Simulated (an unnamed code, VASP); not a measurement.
# As2PN (CuAu-ordered zincblende type (invented)) in two plane-wave programs, part 2 of 2

Wanted: the spread between two codes on one cell, functional and k mesh. The cell is generated by rule, not measured, and may not be a known phase. The two relaxations start from unlike cells of this crystal (the structure described is the unnamed code's start), so only their ends are compared.

VASP 6.6.1 and the unnamed code.

So far: The starting structure; the unnamed code: relaxation of cell and atoms, PBEsol; VASP: relaxation of cell and atoms, PBEsol.

**3. VASP: relaxation of cell and atoms, PBEsol (continued)**

Level of this step: PBEsol; plane waves and PAW (N, P, As); invented cell (VASP).

Numbers of over 12 decimals in the logs are rounded to 6 here.

Parts of OUTCAR (step 3):

```text
ion  position               nearest neighbor table
   1  0.000  0.000  0.000-   3 2.11   4 2.11   3 2.11   4 2.11
   2  0.500  0.500  0.500-   3 2.47   4 2.47   4 2.47   3 2.47
   3  0.000  0.500  0.126-   1 2.11   1 2.11   2 2.47   2 2.47
   4  0.500  0.000  0.874-   1 2.11   1 2.11   2 2.47   2 2.47

  LATTYP: Found a simple tetragonal cell.
 ALAT       =     4.1238198637
 C/A-ratio  =     0.8764832033

 Subroutine GETGRP returns: Found  8 space group operations
 (whereof  8 operations were pure point group operations)

The static configuration has the point symmetry D_2d.

 Found     30 irreducible k-points:

   k-points           NKPTS =     30   k-points in BZ     NKDIM =     30   number of bands    NBANDS=     16

   dimension x,y,z NGX =    36 NGY =   36 NGZ =   30
   dimension x,y,z NGXF=    72 NGYF=   72 NGZF=   60

   ENCUT  =  600.0 eV  44.10 Ry    6.64 a.u.   8.24  8.24  7.22*2*pi/ulx,y,z

   NELECT =      20.0000    total number of electrons

 k-points in reciprocal lattice and weights: Automatic mesh
   0.00000000  0.00000000  0.00000000       0.007
   0.16666667  0.00000000  0.00000000       0.028
   0.33333333  0.00000000  0.00000000       0.028
   0.50000000  0.00000000  0.00000000       0.014
   0.16666667  0.16666667  0.00000000       0.028
   0.33333333  0.16666667  0.00000000       0.056
   0.50000000  0.16666667  0.00000000       0.028
   0.33333333  0.33333333  0.00000000       0.028
   0.50000000  0.33333333  0.00000000       0.028
[...]
0.50000000  0.33333333  0.50000000       0.028
   0.50000000  0.50000000  0.50000000       0.007

 average (electrostatic) potential at core
       1 -62.4107       2 -82.6207       3 -48.5982       4 -48.5982

 E-fermi :   6.8017

 k-point     1 :       0.0000    0.0000    0.0000
  band No.  band energies     occupation
    ...
      7       3.2686      2.00000
      8       3.6718      2.00000
      9       3.6718      2.00000
     10       6.1044      2.00000
     11       6.2574      2.00000
     12      10.1854      0.00000
     13      10.9179      0.00000
     14      10.9179      0.00000
     15      12.4406      0.00000
     16      12.4951      0.00000

 k-point     2 :       0.1667    0.0000    0.0000
  band No.  band energies     occupation
    ...
      6       0.9986      2.00000
      7       3.2671      2.00000
      8       3.6537      2.00000
      9       4.6725      2.00000
     10       5.8409      2.00000
     11       6.8984      0.17149
     12       9.6037      0.00000
     13      10.7553      0.00000
     14      10.8658      0.00000
     15      11.9431      0.00000
    ...

 k-point     3 :       0.3333    0.0000    0.0000
  band No.  band energies     occupation
    ...
      6       1.9920      2.00000
      7       2.3616      2.00000
      8       4.4667      2.00000
      9       5.0591      2.00000
     10       6.2122      2.00000
     11       7.7296      0.00000
     12       8.9331      0.00000
     13      10.3925      0.00000
     14      11.0786      0.00000
     15      11.8757      0.00000
    ...

  Total       -0.0008887     -0.0008887     -0.0163351      0.0000000      0.0000000      0.0000000
  in kB       -0.0231418     -0.0231418     -0.4253498      0.0000000      0.0000000      0.0000000
  external PRESSURE =      -0.1572111 kB  Pullay stress =       0.0000000 kB

  energy-cutoff  :      600.00
  volume of cell :       61.53
      direct lattice vectors                 reciprocal lattice vectors
     4.126647050  0.000000000  0.000000000     0.242327485  0.000000000  0.000000000
     0.000000000  4.126647050  0.000000000     0.000000000  0.242327485 -0.000000000
     0.000000000  0.000000000  3.613185285     0.000000000 -0.000000000  0.276764107

 POSITION                                       TOTAL-FORCE (eV/Angst)
 -----------------------------------------------------------------------------------
      0.00000      0.00000      0.00000         0.000000      0.000000      0.000000
      2.06332      2.06332      1.80659        -0.000000     -0.000000      0.000000
      0.00000      2.06332      0.45554        -0.000000      0.000000      0.002210
      2.06332      0.00000      3.15764        -0.000000     -0.000000     -0.002210
 -----------------------------------------------------------------------------------
    total drift:                               -0.000000      0.000000      0.000000

  FREE ENERGIE OF THE ION-ELECTRON SYSTEM (eV)
  ---------------------------------------------------
  free  energy   TOTEN  =       -22.0662182977 eV

  energy  without entropy=      -22.0518990902  energy(sigma->0) =      -22.05905869

 reached required accuracy - stopping structural energy minimisation

 total charge
# of ion       s       p       d       tot
------------------------------------------
    1        1.309   2.241   0.000   3.551
    2        1.088   1.312   0.000   2.400
    3        1.323   1.233   0.103   2.660
    4        1.323   1.233   0.103   2.660
--------------------------------------------------
tot          5.043   6.020   0.207  11.270

[... 3 further parts left out ...]
```

**4. Side by side**

Known differences besides the potentials themselves: the data sets hold 40 valence electrons in the unnamed code (on its default PAW (the set named soft_2) files) and 20 in VASP; the cutoff is 420 eV in the unnamed code and 600 eV in VASP; the unnamed code makes its cores anew for this functional, VASP keeps those of its PBE data sets; the unnamed code adds a Pulay correction to the stress that steers its cell, VASP none. Total energies have different zeros and are not compared.

Compared:

```tsv
quantity	unnamed code	VASP	difference
volume (Å³)	72.91	61.53	+18.50 %
edge a after relaxation, in the typed setting (Å)	3.633	4.127	-11.96 %
edge c after relaxation, in the typed setting (Å)	5.524	3.613	+52.89 %
```

**5. What the set-up changes**

Further runs change the set-up of one program: the unnamed code's method, potentials or start, or VASP's data sets, cutoff or form of LDA. The table gives the unnamed code less VASP for each quantity, since a change that brings one quantity closer may part another.

```tsv
run	volume (%)	edge a after relaxation, in the typed setting (%)	edge c after relaxation, in the typed setting (%)
as above	18	-12	53
VASP with the data sets N, P and As_d	19	-12	53
```

**6. Results**

```yaml
difference_in_edge_c_after_relaxation_in_the_typed_setting_relaxation_of_cell_and_atoms_pbesol: 53 %
```

What this shows: The difference in edge c after relaxation, in the typed setting is 53 % (relaxation of cell and atoms, PBEsol), beyond the 1.2 % picked in this series as the mark of a large difference, as far as the stopping tolerances let one tell. The data sets hold unlike numbers of valence electrons (40 in the unnamed code and 20 in VASP), so part of the differences may come from the potentials. The two walks of the relaxation of cell and atoms, PBEsol pair probably ended in different structures or states, so their differences don't measure the programs' agreement. For relaxation of cell and atoms, PBEsol, no further run moves any of the tabulated differences by more than a quarter of its size. 1 further pair of this series is not shown here. Such differences can come from data sets, numerical settings and the points named under the comparisons, not from the functional's error against experiment.

[Lines on the potential files, build, host, timing and source positions are cut from VASP's logs without a mark.]

[Logs are printed without paths, hosts, clocks, repeated set-up lines and the standing remarks that a program may print on its own settings, such as how far it seeks lower states.]

[Hosts, paths, dates, database ids (printed as entryN), source tags and the programs' standing remarks are cut or masked in the printed files.]

[VASP runs that did not converge can be left out without a line of their own.]
